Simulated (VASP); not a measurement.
## GdPd3: structure and properties in VASP

Wanted: the relaxed cell of GdPd3 and its properties. The steps: magnetic order: ferromagnetic, magnetic order: antiferromagnetic, q = (0, 0, 1/2), magnetic order: antiferromagnetic, q = (1/2, 1/2, 1/2), magnetic order: antiferromagnetic, q = (1/2, 1/2, 0), the orders side by side, full relaxation (LDA + U), second relaxation, single point with fields (LDA + U), bands along the symmetry lines (LDA + U), density of states (LDA + U), zone-centre phonons (LDA + U), volume scan with LDA + U, fit for LDA + U and independent-particle dielectric function (LDA + U). The start is a cell from a database of measured crystal structures.

Method: LDA, DFT+U (Gd f 5 eV), spin-polarised from a ferromagnetic start (one magnetic atom a cell); plane waves and PAW (Gd, Pd), in the first sound run; inputs show where later runs differ, in VASP 6.6.1.

The database entry behind the starting cell differs from later determinations by our own check (about 0.3 % short), so it need not match the best structure at ambient conditions.

**1. The structure**

The structure is cubic, space group Pm-3m (No. 221). Conventional cell: a = 4.080 Å, b = 4.080 Å, c = 4.080 Å, α = 90.00°, β = 90.00°, γ = 90.00°. Nearest to Gd lie 12 Pd at 2.88 Å. Nearest to Pd lie 4 Gd at 2.88 Å and 8 Pd at 2.88 Å. Farther neighbours are not listed.

**2. Magnetic order: ferromagnetic**

The properties of a magnet depend on its order, so a few collinear patterns are compared first on the cell as listed, beginning with all moments parallel. LDA, the lowest rung, knows the local density alone. A Hubbard U penalises fractional filling of the localised shell, which semilocal functionals favour.

Contents of INCAR:

```
SYSTEM = GdPd3
PREC = Accurate
ENCUT = 450
EDIFF = 1E-06
NELM = 150
ISMEAR = 1
SIGMA = 0.2
LREAL = .FALSE.
ALGO = Normal
GGA = CA
NBANDS = 37
ISPIN = 2
MAGMOM = 7 0 0 0
LDAU = .TRUE.
LDAUTYPE = 2
LDAUL = 3 -1
LDAUU = 5 0
LDAUJ = 0 0
LDAUPRINT = 1
LASPH = .TRUE.
LMAXMIX = 6
AMIX = 0.2
BMIX = 1E-04
AMIX_MAG = 0.8
BMIX_MAG = 1E-04
LORBIT = 11
LWAVE = .FALSE.
LCHARG = .FALSE.
KPAR = 8
ISIF = 2
```

Contents of POSCAR:

```
GdPd3
1.0
    4.0800000000      0.0000000000      0.0000000000
    0.0000000000      4.0800000000      0.0000000000
    0.0000000000      0.0000000000      4.0800000000
Gd Pd
1 3
Direct
    0.0000000000      0.0000000000      0.0000000000
    0.0000000000      0.5000000000      0.5000000000
    0.5000000000      0.0000000000      0.5000000000
    0.5000000000      0.5000000000      0.0000000000
```

Contents of KPOINTS:

```
Automatic mesh
0
Gamma
6 6 6
0 0 0
```

The projector-augmented-wave data sets are Gd and Pd (PBE family, release 64).

Command:

```sh
$ mpirun -np 8 vasp_std
```

Log:

```text
[banner, memory and clock lines left out]
running    8 mpi-ranks, on    1 nodes
 distrk:  each k-point on    1 cores,    8 groups
 distr:  one band on    1 cores,    1 groups

 POSCAR found type information on POSCAR GdPd
 POSCAR found :  2 types and       4 ions
|                                                                             |
|           W    W    AA    RRRRR   N    N  II  N    N   GGGG   !!!           |
|           W    W   A  A   R    R  NN   N  II  NN   N  G    G  !!!           |
|           W    W  A    A  R    R  N N  N  II  N N  N  G       !!!           |
|           W WW W  AAAAAA  RRRRR   N  N N  II  N  N N  G  GGG   !            |
|           WW  WW  A    A  R   R   N   NN  II  N   NN  G    G                |
|           W    W  A    A  R    R  N    N  II  N    N   GGGG   !!!           |
|                                                                             |
|     For optimal performance we recommend to set                             |
|       NCORE = 2 up to number-of-cores-per-socket                            |
|     NCORE specifies how many cores store one orbital (NPAR=cpu/NCORE).      |
|     This setting can greatly improve the performance of VASP for DFT.       |
|     The default, NCORE=1 might be grossly inefficient on modern             |
|     multi-core architectures or massively parallel machines. Do your        |
|     Unfortunately you need to use the default for GW and RPA                |
|     calculations (for HF NCORE is supported but not extensively tested      |
|     yet).                                                                   |
|                                                                             |

|                                                                             |
|               ----> ADVICE to this user running VASP <----                  |
|                                                                             |
|     You enforced a specific xc type in the INCAR file but a different       |
|     [... a line on the potential file left out ...]
|     I HOPE YOU KNOW WHAT YOU ARE DOING!                                     |
|                                                                             |

 LDA part: xc-table for (Slater(with rela. corr.)+CA(PZ))
 , standard interpolation
 POSCAR, INCAR and KPOINTS ok, starting setup
 FFT: planning ... GRIDC
 FFT: planning ... GRID_SOFT
 FFT: planning ... GRID
 WAVECAR not read
 entering main loop
       N       E                     dE             d eps       ncg     rms          rms(c)
DAV:   1     0.299068613479E+03    0.29907E+03   -0.17898E+04  4494   0.557E+03
DAV:   2     0.354526280710E+01   -0.29552E+03   -0.25618E+03  4674   0.651E+02
DAV:   3    -0.281446960501E+02   -0.31690E+02   -0.30707E+02  4588   0.126E+02
DAV:   4    -0.309176728836E+02   -0.27730E+01   -0.27549E+01  5750   0.256E+01
DAV:   5    -0.310296255809E+02   -0.11195E+00   -0.11191E+00  4637   0.594E+00    0.550E+01
DAV:   6    -0.341438116374E+02   -0.31142E+01   -0.55888E+00  4392   0.124E+02    0.377E+01
DAV:   7    -0.342785562919E+02   -0.13474E+00   -0.17300E+00  4787   0.684E+01    0.356E+01
DAV:   8    -0.342912246058E+02   -0.12668E-01   -0.31852E-01  4558   0.333E+00    0.325E+01
DAV:   9    -0.342417849264E+02    0.49440E-01   -0.67098E-02  4787   0.618E+00    0.171E+01
DAV:  10    -0.342501458347E+02   -0.83609E-02   -0.46959E-02  4585   0.504E+00    0.389E+00
DAV:  11    -0.342499982438E+02    0.14759E-03   -0.70021E-03  5403   0.128E+00    0.275E+00
DAV:  12    -0.342500799716E+02   -0.81728E-04   -0.10566E-03  4777   0.180E-01    0.245E+00
DAV:  13    -0.342500918355E+02   -0.11864E-04   -0.85691E-05  5179   0.557E-02    0.245E+00
DAV:  14    -0.342499283086E+02    0.16353E-03   -0.28242E-04  4319   0.141E-01    0.113E+00
DAV:  15    -0.342499128724E+02    0.15436E-04   -0.11218E-04  4356   0.301E-01    0.873E-01
DAV:  16    -0.342498519146E+02    0.60958E-04   -0.12978E-04  4708   0.229E-01    0.184E-01
DAV:  17    -0.342498545125E+02   -0.25978E-05   -0.32716E-05  5088   0.490E-02    0.696E-02
DAV:  18    -0.342498543434E+02    0.16909E-06   -0.15543E-06  3068   0.111E-02
   1 F= -.34249854E+02 E0= -.34249040E+02  d E =-.244284E-02  mag=     7.2229
```

Run time: 26 s. Hardware: 8 MPI ranks of Intel Xeon Platinum 8259CL at 2.50GHz (Skylake/Cascade Lake), shared host; peak memory 1.7 GiB; 2.6 min of CPU time.

Lines that name or quote the potential files are left out of all logs, and their timing lines are given in words.

From OUTCAR (step 2):

```text
ion  position               nearest neighbor table
   1  0.000  0.000  0.000-   2 2.88   3 2.88   4 2.88   2 2.88   3 2.88   2 2.88   4 2.88   2 2.88
                             3 2.88   4 2.88   3 2.88   4 2.88
   2  0.000  0.500  0.500-   1 2.88   3 2.88   4 2.88   1 2.88   4 2.88   1 2.88   3 2.88   1 2.88
                             3 2.88   4 2.88   4 2.88   3 2.88
   3  0.500  0.000  0.500-   1 2.88   2 2.88   4 2.88   1 2.88   4 2.88   2 2.88   4 2.88   4 2.88
                             1 2.88   2 2.88   1 2.88   2 2.88
   4  0.500  0.500  0.000-   1 2.88   2 2.88   3 2.88   2 2.88   3 2.88   1 2.88   3 2.88   3 2.88
                             1 2.88   2 2.88   2 2.88   1 2.88

  LATTYP: Found a simple cubic cell.
 ALAT       =     4.0800000000

 Subroutine GETGRP returns: Found 48 space group operations
 (whereof 48 operations were pure point group operations)

The static configuration has the point symmetry O_h .

 Found     20 irreducible k-points:

   k-points           NKPTS =     20   k-points in BZ     NKDIM =     20   number of bands    NBANDS=     37

   dimension x,y,z NGX =    28 NGY =   28 NGZ =   28
   dimension x,y,z NGXF=    56 NGYF=   56 NGZF=   56

   ENCUT  =  450.0 eV  33.07 Ry    5.75 a.u.   7.06  7.06  7.06*2*pi/ulx,y,z

   NELECT =      48.0000    total number of electrons

 k-points in reciprocal lattice and weights: Automatic mesh
   0.00000000  0.00000000  0.00000000       0.005
   0.16666667  0.00000000  0.00000000       0.028
   0.33333333  0.00000000  0.00000000       0.028
   0.50000000  0.00000000  0.00000000       0.014
   0.16666667  0.16666667  0.00000000       0.056
   0.33333333  0.16666667  0.00000000       0.111
   0.50000000  0.16666667  0.00000000       0.056
   0.33333333  0.33333333  0.00000000       0.056
   0.50000000  0.33333333  0.00000000       0.056
[...]
0.50000000  0.50000000  0.33333333       0.028
   0.50000000  0.50000000  0.50000000       0.005

atom =   1  type =  1  l = 3

 onsite density matrix

spin component  1

  0.9909  0.0000  0.0001  0.0000 -0.0000 -0.0000  0.0000
  0.0000  0.9919 -0.0000  0.0000 -0.0000  0.0000  0.0000
  0.0001 -0.0000  0.9908 -0.0000 -0.0000  0.0000  0.0000
  0.0000  0.0000 -0.0000  0.9909  0.0000 -0.0000 -0.0000
 -0.0000 -0.0000 -0.0000  0.0000  0.9908 -0.0000 -0.0001
 -0.0000  0.0000  0.0000 -0.0000 -0.0000  0.9908  0.0000
  0.0000  0.0000  0.0000 -0.0000 -0.0001  0.0000  0.9909

spin component  2

  0.0074  0.0000 -0.0022 -0.0000 -0.0000 -0.0000 -0.0000
  0.0000  0.0079 -0.0000  0.0000 -0.0000 -0.0000 -0.0000
 -0.0022 -0.0000  0.0086 -0.0000  0.0000  0.0000  0.0000
 -0.0000  0.0000 -0.0000  0.0057 -0.0000 -0.0000  0.0000
 -0.0000 -0.0000  0.0000 -0.0000  0.0086 -0.0000  0.0022
 -0.0000 -0.0000  0.0000 -0.0000 -0.0000  0.0102  0.0000
 -0.0000 -0.0000  0.0000  0.0000  0.0022  0.0000  0.0074

 occupancies and eigenvectors

  o =  0.0057  v =  0.0000  0.0000  0.0000  0.0000  0.0000  0.0000  0.0000  0.7906 -0.0000  0.6124  0.0001  0.0004 -0.0000 -0.0005      0.0000  0.0000  0.0000  0.0000  0.0000  0.0000  0.0000  0.0000  0.0000  0.0000  0.0000  0.0000  0.0000  0.0000
  o =  0.0057  v =  0.0000  0.0000  0.0000  0.0000  0.0000  0.0000  0.0000  0.0005  0.0000  0.0004  0.0001 -0.6124 -0.0000  0.7906      0.0000  0.0000  0.0000  0.0000  0.0000  0.0000  0.0000  0.0000  0.0000  0.0000  0.0000  0.0000  0.0000  0.0000
  o =  0.0057  v =  0.0000  0.0000  0.0000  0.0000  0.0000  0.0000  0.0000 -0.0001  0.0000 -0.0001  1.0000  0.0001  0.0000 -0.0001      0.0000  0.0000  0.0000  0.0000  0.0000  0.0000  0.0000  0.0000  0.0000  0.0000  0.0000  0.0000  0.0000  0.0000
  o =  0.0079  v =  0.0000  0.0000  0.0000  0.0000  0.0000  0.0000  0.0000  0.0000  1.0000  0.0000 -0.0000 -0.0000 -0.0000 -0.0000      0.0000  0.0000  0.0000  0.0000  0.0000  0.0000  0.0000  0.0000  0.0000  0.0000  0.0000  0.0000  0.0000  0.0000
  o =  0.0102  v =  0.0000  0.0000  0.0000  0.0000  0.0000  0.0000  0.0000 -0.6124 -0.0000  0.7906  0.0000 -0.0006 -0.0018 -0.0004      0.0000  0.0000  0.0000  0.0000  0.0000  0.0000  0.0000  0.0000  0.0000  0.0000  0.0000  0.0000  0.0000  0.0000
  o =  0.0102  v =  0.0000  0.0000  0.0000  0.0000  0.0000  0.0000  0.0000  0.0011 -0.0000 -0.0015  0.0000  0.0004 -1.0000  0.0003      0.0000  0.0000  0.0000  0.0000  0.0000  0.0000  0.0000  0.0000  0.0000  0.0000  0.0000  0.0000  0.0000  0.0000
  o =  0.0102  v =  0.0000  0.0000  0.0000  0.0000  0.0000  0.0000  0.0000  0.0004 -0.0000 -0.0006 -0.0000 -0.7906 -0.0005 -0.6124      0.0000  0.0000  0.0000  0.0000  0.0000  0.0000  0.0000  0.0000  0.0000  0.0000  0.0000  0.0000  0.0000  0.0000
  o =  0.9908  v = -0.6124  0.0000  0.7906  0.0000 -0.0000 -0.0000  0.0000  0.0000  0.0000  0.0000  0.0000  0.0000  0.0000  0.0000      0.0000  0.0000  0.0000  0.0000  0.0000  0.0000  0.0000  0.0000  0.0000  0.0000  0.0000  0.0000  0.0000  0.0000
  o =  0.9908  v =  0.0000  0.0000  0.0000  0.0000  0.7906  0.0016  0.6124  0.0000  0.0000  0.0000  0.0000  0.0000  0.0000  0.0000      0.0000  0.0000  0.0000  0.0000  0.0000  0.0000  0.0000  0.0000  0.0000  0.0000  0.0000  0.0000  0.0000  0.0000
  o =  0.9908  v =  0.0000 -0.0000  0.0000  0.0000 -0.0013  1.0000 -0.0010  0.0000  0.0000  0.0000  0.0000  0.0000  0.0000  0.0000      0.0000  0.0000  0.0000  0.0000  0.0000  0.0000  0.0000  0.0000  0.0000  0.0000  0.0000  0.0000  0.0000  0.0000
  o =  0.9909  v = -0.7906 -0.0000 -0.6124 -0.0000  0.0000  0.0000 -0.0000  0.0000  0.0000  0.0000  0.0000  0.0000  0.0000  0.0000      0.0000  0.0000  0.0000  0.0000  0.0000  0.0000  0.0000  0.0000  0.0000  0.0000  0.0000  0.0000  0.0000  0.0000
  o =  0.9909  v =  0.0000 -0.0000 -0.0000 -0.0064 -0.6124 -0.0000  0.7906  0.0000  0.0000  0.0000  0.0000  0.0000  0.0000  0.0000      0.0000  0.0000  0.0000  0.0000  0.0000  0.0000  0.0000  0.0000  0.0000  0.0000  0.0000  0.0000  0.0000  0.0000
  o =  0.9909  v =  0.0000 -0.0000 -0.0000  1.0000 -0.0039 -0.0000  0.0051  0.0000  0.0000  0.0000  0.0000  0.0000  0.0000  0.0000      0.0000  0.0000  0.0000  0.0000  0.0000  0.0000  0.0000  0.0000  0.0000  0.0000  0.0000  0.0000  0.0000  0.0000
  o =  0.9919  v =  0.0000  1.0000 -0.0000  0.0000 -0.0000  0.0000  0.0000  0.0000  0.0000  0.0000  0.0000  0.0000  0.0000  0.0000      0.0000  0.0000  0.0000  0.0000  0.0000  0.0000  0.0000  0.0000  0.0000  0.0000  0.0000  0.0000  0.0000  0.0000

 average (electrostatic) potential at core
       1 -37.0628       2 -72.3185       3 -72.3185       4 -72.3185

 E-fermi :   7.4484

 spin component 1
 k-point     1 :       0.0000    0.0000    0.0000
  band No.  band energies     occupation
    ...
     20       5.1451      1.00000
     21       5.1451      1.00000
     22       6.4743      1.00000
     23       6.4743      1.00000
     24       6.9879      1.00267
     25       7.4487      0.49850
     26       7.4487      0.49850
     27       7.4487      0.49850
     28      11.0791     -0.00000
     29      11.0791     -0.00000
    ...

 k-point     2 :       0.1667    0.0000    0.0000
  band No.  band energies     occupation
    ...
     22       6.3143      1.00000
     23       6.4995      1.00000
     24       6.8134      1.00003
     25       6.9393      1.00094
     26       6.9393      1.00094
     27       7.4492      0.49647
     28       9.3271     -0.00000
     29      10.8815     -0.00000
     30      10.8964     -0.00000
     31      10.8964     -0.00000
    ...

 k-point     3 :       0.3333    0.0000    0.0000
  band No.  band energies     occupation
    ...
     23       5.9891      1.00000
     24       5.9891      1.00000
     25       6.2774      1.00000
     26       6.6093      1.00000
     27       7.2628      1.01598
     28       7.4502      0.49224
     29      10.0029     -0.00000
     30      10.0029     -0.00000
     31      10.4628     -0.00000
     32      11.9664      0.00000
    ...

 k-point     4 :       0.5000    0.0000    0.0000
  band No.  band energies     occupation
    ...
     23       5.8777      1.00000
     24       5.8777      1.00000
     25       5.9119      1.00000
     26       6.0111      1.00000
     27       6.6364      1.00000
     28       7.4507      0.49008
     29       9.5333     -0.00000
     30       9.5333     -0.00000
     31      10.2488     -0.00000
     32      11.7924      0.00000
    ...

 k-point     5 :       0.1667    0.1667    0.0000
  band No.  band energies     occupation
    ...
     23       6.3438      1.00000
     24       6.4288      1.00000
     25       6.6761      1.00000
     26       6.7704      1.00001
     27       7.2310      1.03195
     28       9.0465     -0.00000
     29       9.8118     -0.00000
     30      10.7296     -0.00000
     31      10.9039     -0.00000
     32      12.5613      0.00000
    ...

 k-point     6 :       0.3333    0.1667    0.0000
  band No.  band energies     occupation
    ...
     24       5.9832      1.00000
     25       6.2413      1.00000
     26       6.4430      1.00000
     27       7.1173      1.02052
     28       7.3703      0.80430
     29       9.6823     -0.00000
     30      10.2197     -0.00000
     31      10.2650     -0.00000
     32      12.2737      0.00000
     33      12.3181      0.00000
    ...

  Total       -1.7671645     -1.7671645     -1.7671645     -0.0000000      0.0000000     -0.0000000
  in kB      -41.6876171    -41.6876171    -41.6876171     -0.0000000      0.0000000     -0.0000000
  external PRESSURE =     -41.6876171 kB  Pullay stress =       0.0000000 kB

  energy-cutoff  :      450.00
  volume of cell :       67.92
      direct lattice vectors                 reciprocal lattice vectors
     4.080000000  0.000000000  0.000000000     0.245098039  0.000000000  0.000000000
     0.000000000  4.080000000  0.000000000     0.000000000  0.245098039  0.000000000
     0.000000000  0.000000000  4.080000000     0.000000000  0.000000000  0.245098039

 POSITION                                       TOTAL-FORCE (eV/Angst)
 -----------------------------------------------------------------------------------
      0.00000      0.00000      0.00000         0.000000      0.000000      0.000000
      0.00000      2.04000      2.04000         0.000000      0.000000      0.000000
      2.04000      0.00000      2.04000         0.000000      0.000000      0.000000
      2.04000      2.04000      0.00000         0.000000      0.000000      0.000000
 -----------------------------------------------------------------------------------
    total drift:                               -0.000000      0.000000      0.000000

  FREE ENERGIE OF THE ION-ELECTRON SYSTEM (eV)
  ---------------------------------------------------
  free  energy   TOTEN  =       -34.2498543434 eV

  energy  without entropy=      -34.2474115052  energy(sigma->0) =      -34.24904006

 total charge
# of ion       s       p       d       f       tot
--------------------------------------------------
    1        2.067   5.582   0.623   6.985  15.256
    2        0.493   0.394   8.594   0.000   9.480
    3        0.493   0.394   8.594   0.000   9.480
    4        0.493   0.394   8.594   0.000   9.480
--------------------------------------------------
tot          3.545   6.763  26.404   6.985  43.696

 magnetization (x)
# of ion       s       p       d       f       tot
--------------------------------------------------
    1        0.008  -0.053   0.081   6.876   6.912
    2        0.005   0.023  -0.012   0.000   0.017
    3        0.005   0.023  -0.012   0.000   0.017
    4        0.005   0.023  -0.012   0.000   0.017
--------------------------------------------------
tot          0.024   0.016   0.046   6.876   6.962

[... 6 further parts left out ...]
```

The k-mesh is coarse for a metal. The PAW data sets were made with PBE, a small mismatch for LDA. At this level the cell is under a tension of 4.2 GPa, so at these settings it is away from equilibrium.

This step gave:

| Item | Value |
| --- | --- |
| SCF cycles | 18 |
| electrons | 48 |
| bands | 37 |
| irreducible k-points | 20 |
| symmetry operations | 48 |
| free energy (TOTEN) | -34.25 eV |
| energy at zero smearing | -34.25 eV |
| Fermi energy | 7.448 eV |
| pressure | -4.169 GPa |
| moment of the cell, from the last line of the log | 7.223 μB |
| metallic | yes |

Spin moment in the PAW sphere by atom:

```csv
atom,spin moment in the PAW sphere (μB)
Gd1,6.91
Pd2,0.02
Pd3,0.02
Pd4,0.02
```

The run ends ferromagnetic with a largest moment of 6.91 μB, and the mesh shows no gap.

[end of part 1 of 14]

[Lines on the potential files, build, host, timing and source positions are cut from VASP's logs without a mark.]

[Logs are printed without paths, hosts, clocks, repeated set-up lines and the standing remarks that a program may print on its own settings, such as how far it seeks lower states.]

[Hosts, paths, dates, database ids (printed as entryN), source tags and the programs' standing remarks are cut or masked in the printed files.]

[A measured line is paired with the nearest computed mode of its activity, which favours agreement.]

[In band tables of VASP the shares of atoms and orbitals are scaled to a sum of 1 inside the atoms' spheres.]
